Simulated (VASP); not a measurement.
# LiSiP under several levels and settings, part 2 of 2

Several runs on LiSiP, each with its own level, job or cell. The cell is generated by rule, not measured, and may not be a known phase.

VASP 6.6.1, plane waves and PAW; the level of theory is named at each step.

Still holding for the runs below: The k-mesh is coarse for a metal.

So far, pressure (GPa): step 2 (relaxation of the start cell) -0.00640; step 3 (k-mesh 7×7×5) -0.00763. The relaxed cell has a, b, c = 4.807, 4.820, 4.998 Å (conventional setting).

## 4. Reference run

Level of this step: PBE; plane waves and PAW (Li_sv, Si, P); invented cell (VASP).

A single point writes out density, ELF and potential.

INCAR

```
SYSTEM = LiSiP
PREC = Accurate
ENCUT = 650
EDIFF = 1E-06
NELM = 100
ISMEAR = -1
SIGMA = 0.05
LREAL = .FALSE.
ALGO = Normal
GGA = PE
LORBIT = 11
LWAVE = .FALSE.
LCHARG = .TRUE.
ISIF = 2
LELF = .TRUE.
LVHAR = .TRUE.
```

POSCAR

```
LiSiP
1.0
    2.4099144714     -2.4036713035      0.0000000000
    2.4099144714      2.4036713035      0.0000000000
    0.0000000000      0.0000000000      4.9977174181
Li Si P
1 1 1
Direct
    0.5000000000      0.5000000000      0.5000000000
    0.5000000000      0.5000000000      0.0000000000
    0.0000000000      0.0000000000      0.0000000000
```

KPOINTS

```
Automatic mesh
0
Gamma
7 7 5
0 0 0
```

Potentials, in the order of the species: Li_sv, Si and P (PBE family, release 64).

Started as:

```bash
> mpirun -np 1 vasp_std
```

Log:

```text
[... set-up lines as in an earlier step ...]
 entering main loop
       N       E                     dE             d eps       ncg     rms          rms(c)
DAV:   1     0.315443620126E+02    0.31544E+02   -0.56161E+03   960   0.123E+03
DAV:   2    -0.895122725009E+01   -0.40496E+02   -0.38672E+02  1268   0.172E+02
DAV:   3    -0.123080686821E+02   -0.33568E+01   -0.33331E+01  1640   0.408E+01
DAV:   4    -0.125389574412E+02   -0.23089E+00   -0.23056E+00  1402   0.924E+00
DAV:   5    -0.125463938755E+02   -0.74364E-02   -0.74343E-02  1380   0.172E+00    0.504E+00
DAV:   6    -0.123789369971E+02    0.16746E+00   -0.19307E-01  1162   0.204E+00    0.301E+00
DAV:   7    -0.123299664656E+02    0.48971E-01   -0.30142E-01  1232   0.251E+00    0.377E-01
DAV:   8    -0.123327822591E+02   -0.28158E-02   -0.43495E-02  1062   0.116E+00    0.176E-01
DAV:   9    -0.123312840585E+02    0.14982E-02   -0.95834E-03  1106   0.494E-01    0.168E-01
DAV:  10    -0.123316428034E+02   -0.35874E-03   -0.14507E-03  1144   0.232E-01    0.569E-02
DAV:  11    -0.123316919082E+02   -0.49105E-04   -0.23504E-04  1118   0.110E-01    0.221E-02
DAV:  12    -0.123316804116E+02    0.11497E-04   -0.54918E-05  1438   0.361E-02    0.554E-03
DAV:  13    -0.123316814151E+02   -0.10035E-05   -0.45132E-06  1158   0.146E-02    0.302E-03
DAV:  14    -0.123316817980E+02   -0.38283E-06   -0.51783E-07   748   0.493E-03
   1 F= -.12331682E+02 E0= -.12325724E+02  d E =-.119153E-01
```

Run time: 18 s. Hardware: 1 MPI rank of Intel Xeon 6975P-C (Granite Rapids), shared host; peak memory 0.19 GiB.

Parts of OUTCAR (step 4):

```text
  LATTYP: Found a base centered orthorhombic cell.
 ALAT       =     4.8073426070
 B/A-ratio  =     1.0025973468
 C/A-ratio  =     1.0396008412

The static configuration has the point symmetry D_2h.

 Found     48 irreducible k-points:

   ENCUT  =  650.0 eV  47.77 Ry    6.91 a.u.   7.08  7.08 10.39*2*pi/ulx,y,z

   NELECT =      12.0000    total number of electrons

 E-fermi :   4.4254

 k-point     1 :       0.0000    0.0000    0.0000
  band No.  band energies     occupation
    ...
      2      -8.6946      2.00000
      3       0.0211      2.00000
      4       2.0935      2.00000
      5       2.1375      2.00000
      6       2.9605      2.00000
      7       4.7095      0.00679
      8       7.3323      0.00000
      9       8.1028      0.00000
     10      12.8536      0.00000

 k-point     2 :       0.1429    0.0000    0.0000
  band No.  band energies     occupation
    ...
      2      -8.4587      2.00000
      3       0.0083      2.00000
      4       0.2555      2.00000
      5       2.3311      2.00000
      6       4.1353      1.99398
      7       5.1628      0.00000
      8       7.2681      0.00000
      9       8.6152      0.00000
     10      10.6007      0.00000

  Total       -0.0281364      0.0153576     -0.0014159      0.0000000      0.0000000      0.0000000
  in kB       -0.7785768      0.4249666     -0.0391800      0.0000000      0.0000000      0.0000000
  external PRESSURE =      -0.1309300 kB  Pullay stress =       0.0000000 kB

  energy-cutoff  :      650.00
  volume of cell :       57.90
      direct lattice vectors                 reciprocal lattice vectors
     2.409914471 -2.403671303  0.000000000     0.207476243 -0.208015131  0.000000000
     2.409914471  2.403671303  0.000000000     0.207476243  0.208015131  0.000000000
     0.000000000  0.000000000  4.997717418     0.000000000  0.000000000  0.200091345

 POSITION                                       TOTAL-FORCE (eV/Angst)
 -----------------------------------------------------------------------------------
      2.40991      0.00000      2.49886         0.000000      0.000000      0.000000
      2.40991      0.00000      0.00000         0.000000      0.000000      0.000000
      0.00000      0.00000      0.00000         0.000000      0.000000      0.000000
 -----------------------------------------------------------------------------------
    total drift:                                0.000000      0.000000     -0.000000

  FREE ENERGIE OF THE ION-ELECTRON SYSTEM (eV)
  ---------------------------------------------------
  free  energy   TOTEN  =       -12.3316817980 eV

  energy  without entropy=      -12.3197665337  energy(sigma->0) =      -12.32572417

[... 4 parts as in an earlier step ...]

[... 7 further parts left out ...]
```

Numbers from this step:

```yaml
scf_cycles: 14
pressure: -0.01309 GPa
```

Valence density in the ac plane of the cell as run, not the conventional one, at fractional y = 0.500, with atoms of Li and Si within 0.2 Å of it. It is the smooth field of the valence electrons, not physical close to the nuclei.

Ten steps, logarithmic in the rise over the least value, from '0' (-0.2 e/Å³) to '9' (9.2 e/Å³), each cell a mean:
```
33334321234333
33334433344333
23333444443333
22333444443332
22233334333322
22223333333222
22222333332222
22222233322222
22222233322222
22222345432222
22222478742222
22223699852222
22223699852222
22222478742222
22222345432222
22222233322222
22222233322222
22222333332222
22223333333222
22233334333322
22333444443332
23333444443333
33334433344333
33334321234333
33334310234333
```
Columns run along a (3.4 Å), rows up along c (5.0 Å). Atoms in or near the plane, at fractional coordinates: Li at (0.50, 0.50), Si at (0.50, 0.00).

ELF in the ac plane of the cell as run, not the conventional one, at fractional y = 0.500, with atoms of Li and Si within 0.2 Å of it. It is the smooth field of the valence electrons, not physical close to the nuclei.

Values, 20 rows by 14 columns, each cell a mean:
```
0.12 0.17 0.32 0.50 0.53 0.42 0.27 0.21 0.30 0.45 0.54 0.47 0.29 0.16
0.11 0.17 0.32 0.52 0.63 0.62 0.57 0.55 0.58 0.63 0.62 0.48 0.28 0.15
0.10 0.16 0.30 0.53 0.70 0.77 0.79 0.80 0.79 0.76 0.67 0.48 0.27 0.14
0.10 0.15 0.28 0.52 0.72 0.83 0.87 0.87 0.87 0.82 0.68 0.46 0.25 0.13
0.09 0.13 0.25 0.48 0.69 0.79 0.84 0.86 0.84 0.78 0.64 0.42 0.22 0.12
0.08 0.12 0.21 0.39 0.53 0.56 0.54 0.52 0.54 0.56 0.51 0.35 0.19 0.11
0.07 0.10 0.16 0.22 0.20 0.15 0.10 0.10 0.11 0.16 0.21 0.21 0.14 0.09
0.06 0.07 0.08 0.06 0.03 0.03 0.13 0.25 0.10 0.03 0.04 0.07 0.08 0.07
0.04 0.04 0.03 0.01 0.03 0.34 0.85 0.95 0.77 0.23 0.02 0.01 0.03 0.04
0.04 0.03 0.02 0.01 0.07 0.58 0.97 0.98 0.94 0.43 0.03 0.01 0.02 0.03
0.04 0.04 0.03 0.01 0.04 0.40 0.88 0.96 0.81 0.28 0.02 0.01 0.03 0.04
0.05 0.06 0.06 0.03 0.02 0.07 0.30 0.44 0.25 0.05 0.02 0.04 0.06 0.06
0.07 0.09 0.15 0.19 0.14 0.09 0.06 0.05 0.06 0.10 0.16 0.18 0.13 0.09
0.08 0.11 0.21 0.37 0.48 0.47 0.44 0.43 0.45 0.48 0.47 0.33 0.18 0.10
0.09 0.13 0.25 0.47 0.67 0.78 0.82 0.83 0.81 0.77 0.63 0.41 0.22 0.12
0.10 0.14 0.27 0.51 0.72 0.83 0.88 0.88 0.87 0.82 0.68 0.45 0.24 0.13
0.10 0.16 0.30 0.53 0.71 0.78 0.82 0.83 0.81 0.77 0.67 0.47 0.27 0.14
0.11 0.17 0.31 0.53 0.65 0.65 0.62 0.61 0.63 0.66 0.63 0.48 0.28 0.15
0.11 0.17 0.32 0.51 0.55 0.45 0.32 0.27 0.34 0.47 0.55 0.47 0.29 0.15
0.12 0.18 0.33 0.49 0.49 0.32 0.16 0.11 0.18 0.36 0.51 0.46 0.29 0.16
```
Columns run along a (3.4 Å), rows up along c (5.0 Å). Atoms in or near the plane, at fractional coordinates: Li at (0.50, 0.50), Si at (0.50, 0.00).

Electrostatic potential energy in the ac plane of the cell as run, not the conventional one, at fractional y = 0.500, with atoms of Li and Si within 0.2 Å of it. With pseudopotentials it is smooth inside the atoms' cores, unlike the true potential.

Ten even steps from '_' (-78 eV) to '@' (3 eV), each cell a mean:
```
@@@@@@%%++..______::**%%@@@@
@@@@@@%%##--____..==##@@@@@@
@@@@@@@@%%**==--==##%%@@@@@@
@@@@@@@@@@%%######%%@@@@@@@@
@@@@@@@@@@@@%%%%%%@@@@@@@@@@
@@@@@@@@@@@@@@@@@@@@@@@@@@@@
@@@@@@@@@@@@@@@@@@@@@@@@@@@@
@@@@@@@@@@@@@@@@@@@@@@@@@@@@
@@@@@@@@@@@@@@%%@@@@@@@@@@@@
@@@@@@@@@@%%####%%%%@@@@@@@@
@@@@@@@@%%##++==++%%@@@@@@@@
@@@@@@@@%%**--..--##%%@@@@@@
@@@@@@@@%%**--..--##%%@@@@@@
@@@@@@@@%%##++==++%%@@@@@@@@
@@@@@@@@@@%%####%%%%@@@@@@@@
@@@@@@@@@@@@@@%%@@@@@@@@@@@@
@@@@@@@@@@@@@@@@@@@@@@@@@@@@
@@@@@@@@@@@@@@@@@@@@@@@@@@@@
@@@@@@@@@@@@@@@@@@@@@@@@@@@@
@@@@@@@@@@@@%%%%%%@@@@@@@@@@
@@@@@@@@@@%%######%%@@@@@@@@
@@@@@@@@%%**==--==##%%@@@@@@
@@@@@@%%##--____..==##@@@@@@
@@@@@@%%++..______::**%%@@@@
@@@@@@%%++..______..**%%@@@@
```
Columns run along a (3.4 Å; values clipped at the 3rd and 97th percentile), rows up along c (5.0 Å). Atoms in or near the plane, at fractional coordinates: Li at (0.50, 0.50), Si at (0.50, 0.00).

In this run the pressure is -0.01 GPa, small enough to go on.

## 5. Self-consistent run (r2SCAN + D4, through ASE)

This step: r2SCAN with D4; plane waves and PAW (Li_sv, Si, P); invented cell (VASP 6.6.1).

System of this step: LiSiP. Symmetry: Cmmm, No. 65, orthorhombic system. The conventional cell has a = 4.807 Å, b = 4.820 Å, c = 4.998 Å, α = 90.00°, β = 90.00°, γ = 90.00°. Nearest to Li lie 2 Si at 2.50 Å. Nearest to Si lie 4 P at 2.40 to 2.41 Å and 2 Li at 2.50 Å. P has 4 Si at 2.40 to 2.41 Å nearest. Farther neighbours are not listed.

A single point gives energy, forces and stress at these settings. r2SCAN adds the kinetic-energy density, costs more than a GGA and is run with LASPH. A dispersion term adds the long-range attraction that semilocal functionals lack. D4 lets the coefficients depend on atomic charges too.

run.py

```python
import numpy as np
from ase.calculators.vasp import Vasp
from ase.io import read
from ase.dft.bandgap import bandgap

atoms = read('LiSiP.cif')

calc = Vasp(
    xc='r2scan',
    pp='PBE',
    prec='Accurate',
    encut=650,
    ediff=1e-06,
    nelm=100,
    ismear=0,
    sigma=0.1,
    lreal=False,
    algo='Normal',
    ivdw=13,
    vdw_s6=1.0,
    vdw_s8=0.6018749,
    vdw_a1=0.51559235,
    vdw_a2=5.77342911,
    lasph=True,
    lorbit=11,
    lwave=False,
    lcharg=False,
    isif=2,
    pp_version='64',
    setups={'Li': '_sv', 'Si': '', 'P': ''},
    kpts=(5, 5, 5),
    gamma=True,
    txt='vasp.out',
)
atoms.calc = calc

print("energy (eV):", round(atoms.get_potential_energy(), 6))
print("Fermi level (eV):", round(calc.get_fermi_level(), 4))
print("forces (eV/A):")
print(np.round(atoms.get_forces(), 4))
print("stress (GPa, Voigt, tension positive):", np.round(atoms.get_stress() * 160.21766, 3))
gap, p1, p2 = bandgap(calc, direct=False)
print("gap on the mesh (eV):", round(gap, 4))
```

LiSiP.cif

```cif
data_LiSiP
_cell_length_a 4.80734261
_cell_length_b 4.81982894
_cell_length_c 4.99771742
_cell_angle_alpha 90.00000000
_cell_angle_beta 90.00000000
_cell_angle_gamma 90.00000000
_space_group_name_H-M_alt 'Cmmm'
_space_group_name_Hall '-C 2 2'
_space_group_IT_number 65
loop_
_space_group_symop_operation_xyz
'x,y,z'
'-x,-y,-z'
'-x,-y,z'
'x,y,-z'
'x,-y,-z'
'-x,y,z'
'-x,y,-z'
'x,-y,z'
'x+1/2,y+1/2,z'
'-x+1/2,-y+1/2,-z'
'-x+1/2,-y+1/2,z'
'x+1/2,y+1/2,-z'
'x+1/2,-y+1/2,-z'
'-x+1/2,y+1/2,z'
'-x+1/2,y+1/2,-z'
'x+1/2,-y+1/2,z'
loop_
_atom_site_label
_atom_site_type_symbol
_atom_site_symmetry_multiplicity
_atom_site_Wyckoff_symbol
_atom_site_fract_x
_atom_site_fract_y
_atom_site_fract_z
_atom_site_occupancy
Li1 Li 2 c 0.5000000000 0.0000000000 0.5000000000 1
Si1 Si 2 b 0.5000000000 0.0000000000 0.0000000000 1
P1 P 2 a 0.0000000000 0.0000000000 0.0000000000 1
```

Started as:

```bash
> export ASE_VASP_COMMAND="mpirun -np 1 vasp_std"
> python run.py
```

Log:

```text
energy (eV): -39.795249
Fermi level (eV): 4.6352
forces (eV/A):
[[-0. -0. -0.]
 [-0. -0. -0.]
 [-0.  0.  0.]
 [-0. -0.  0.]
 [ 0. -0.  0.]
 [ 0. -0.  0.]]
stress (GPa, Voigt, tension positive): [ 3.235  3.793  0.459 -0.    -0.    -0.   ]
gap on the mesh (eV): 0.0
```

It took 2 min on 1 MPI rank; peak memory 0.29 GiB.

ASE turned this into the INCAR:

```
ENCUT = 650.000000
SIGMA = 0.100000
VDW_S6 = 1.000000
VDW_S8 = 0.601875
VDW_A1 = 0.515592
VDW_A2 = 5.773429
EDIFF = 1.00e-06
ALGO = Normal
METAGGA = R2SCAN
PREC = Accurate
ISIF = 2
ISMEAR = 0
LORBIT = 11
NELM = 100
IVDW = 13
LASPH = .TRUE.
LCHARG = .FALSE.
LWAVE = .FALSE.
LREAL = .FALSE.
```

ASE turned this into the KPOINTS:

```
KPOINTS created by Atomic Simulation Environment
0
Gamma
5 5 5
0 0 0
```

VASP's own log, vasp.out:

```text
[banner, memory and clock lines left out]
running    1 mpi-ranks, on    1 nodes
 distrk:  each k-point on    1 cores,    1 groups
 distr:  one band on    1 cores,    1 groups

 POSCAR found type information on POSCAR LiSiP
 POSCAR found :  3 types and       6 ions
|                                                                             |
|               ----> ADVICE to this user running VASP <----                  |
|                                                                             |
|     You enforced a specific xc type in the INCAR file but a different       |
|     [... a line on the potential file left out ...]
|     I HOPE YOU KNOW WHAT YOU ARE DOING!                                     |
|                                                                             |

 LDA part: xc-table for (None), standard interpolation
 POSCAR, INCAR and KPOINTS ok, starting setup
 FFT: planning ... GRIDC
 FFT: planning ... GRID_SOFT
 FFT: planning ... GRID
 WAVECAR not read
 entering main loop
       N       E                     dE             d eps       ncg     rms          rms(c)
DAV:   1     0.862641265592E+02    0.86264E+02   -0.11803E+04   864   0.162E+03
DAV:   2    -0.312672798761E+02   -0.11753E+03   -0.11604E+03  1128   0.282E+02
DAV:   3    -0.423910144943E+02   -0.11124E+02   -0.11080E+02  1624   0.587E+01
DAV:   4    -0.432210427286E+02   -0.83003E+00   -0.82734E+00  1192   0.181E+01
DAV:   5    -0.433202279466E+02   -0.99185E-01   -0.99179E-01  1440   0.447E+00    0.842E+00
DAV:   6    -0.393278981993E+02    0.39923E+01   -0.60210E-01  1120   0.605E+00    0.548E+00
DAV:   7    -0.393549796650E+02   -0.27081E-01   -0.75888E-01  1128   0.452E+00    0.554E-01
DAV:   8    -0.393471049831E+02    0.78747E-02   -0.40899E-02  1136   0.115E+00    0.447E-01
DAV:   9    -0.393489009765E+02   -0.17960E-02   -0.66895E-03  1032   0.606E-01    0.123E-01
DAV:  10    -0.393490918013E+02   -0.19082E-03   -0.24467E-04  1328   0.115E-01    0.693E-02
DAV:  11    -0.393491754893E+02   -0.83688E-04   -0.27434E-04  1072   0.118E-01    0.164E-02
DAV:  12    -0.393491742897E+02    0.11995E-05   -0.67707E-06  1216   0.197E-02    0.557E-03
DAV:  13    -0.393491754543E+02   -0.11646E-05   -0.37863E-07   920   0.444E-03    0.294E-03
DAV:  14    -0.393491764152E+02   -0.96086E-06   -0.33151E-07   840   0.443E-03
   1 F= -.39801809E+02 E0= -.39795249E+02  d E =-.131189E-01
```

From OUTCAR (step 5):

```text
   k-points           NKPTS =     27   k-points in BZ     NKDIM =     27   number of bands    NBANDS=     16

   ENCUT  =  650.0 eV  47.77 Ry    6.91 a.u.   9.99 10.02 10.39*2*pi/ulx,y,z

   NELECT =      24.0000    total number of electrons

 E-fermi :   4.6352

 k-point     1 :       0.0000    0.0000    0.0000
  band No.  band energies     occupation
    ...
      9       1.7863      2.00000
     10       1.8332      2.00000
     11       3.0702      2.00000
     12       3.9394      2.00000
     13       4.4647      1.98408
     14       4.9584      0.00000
     15       7.6136      0.00000
     16       8.3638      0.00000

  DFT-D4 for vdW energy calculation

  Edisp (eV):   -0.45263

  Total      -2.33803    -2.74174    -0.33194     0.00000     0.00000     0.00000
  in kB     -32.34829   -37.93396    -4.59270     0.00000     0.00000     0.00000
  external pressure =      -24.96 kB  Pullay stress =        0.00 kB

 POSITION                                       TOTAL-FORCE (eV/Angst)
 -----------------------------------------------------------------------------------
      2.40367      0.00000      2.49886        -0.000000     -0.000000     -0.000000
      0.00000      2.40991      2.49886        -0.000000     -0.000000     -0.000000
      2.40367      0.00000      0.00000        -0.000000      0.000000      0.000000
      0.00000      2.40991      0.00000        -0.000000     -0.000000      0.000000
      0.00000      0.00000      0.00000         0.000000     -0.000000      0.000000
      2.40367      2.40991      0.00000         0.000000     -0.000000      0.000000
 -----------------------------------------------------------------------------------
    total drift:                                0.000000     -0.000000     -0.000000

  FREE ENERGIE OF THE ION-ELECTRON SYSTEM (eV)
  ---------------------------------------------------
  free  energy   TOTEN  =       -39.8018086798 eV

  energy  without entropy=      -39.7886897302  energy(sigma->0) =      -39.79524920

[... 1 part as in an earlier step ...]

[... 14 further parts left out ...]
```

The PAW data sets were made with PBE, which is usual practice but a small mismatch for other functionals. At this level the cell is under a tension of 2.5 GPa, so at these settings it is away from equilibrium.

Numbers from this step:

- electrons: 24
- bands: 16
- irreducible k-points: 27
- free energy (TOTEN): -39.80 eV
- energy at zero smearing: -39.80 eV
- Fermi energy: 4.635 eV
- pressure: -2.496 GPa

The pressure is -2.50 GPa and the largest force 0.000 eV/Å, so the cell is not at a minimum at these settings.

## 6. Outcome

- relaxed volume (PBE, 7×7×5 mesh): 19.30 Å³/atom
- relaxed conventional cell a, b, c (PBE, 7×7×5 mesh): 3.404, 3.404, 4.998 Å
- space group after relaxing, within 0.02 Å (lengths above averaged to it): P4/mmm (No. 123)
- pressure (PBE, 7×7×5 mesh): -0.0131 GPa
- pressure (r2SCAN + D4, 5×5×5 mesh): -2.50 GPa (xx, yy, zz: -3.23, -3.79, -0.46)

What this shows: Total energies from different functionals or data sets have different zeros and can't be compared. Relaxation of the start cell: The cell grew by 20.3 % in volume. Second relaxation: The cell grew by 0.8 % in volume. The k-sampling is coarse for a metal, so the Fermi level, pressures and the shape of the cell carry errors. No search among competing phases was made. All values are for a static lattice at zero temperature.

[Lines on the potential files, build, host, timing and source positions are cut from VASP's logs without a mark.]

[Logs are printed without paths, hosts, clocks, repeated set-up lines and the standing remarks that a program may print on its own settings, such as how far it seeks lower states.]

[Hosts, paths, dates, database ids (printed as entryN), source tags and the programs' standing remarks are cut or masked in the printed files.]

[A measured line is paired with the nearest computed mode of its activity, which favours agreement.]

[In band tables of VASP the shares of atoms and orbitals are scaled to a sum of 1 inside the atoms' spheres.]
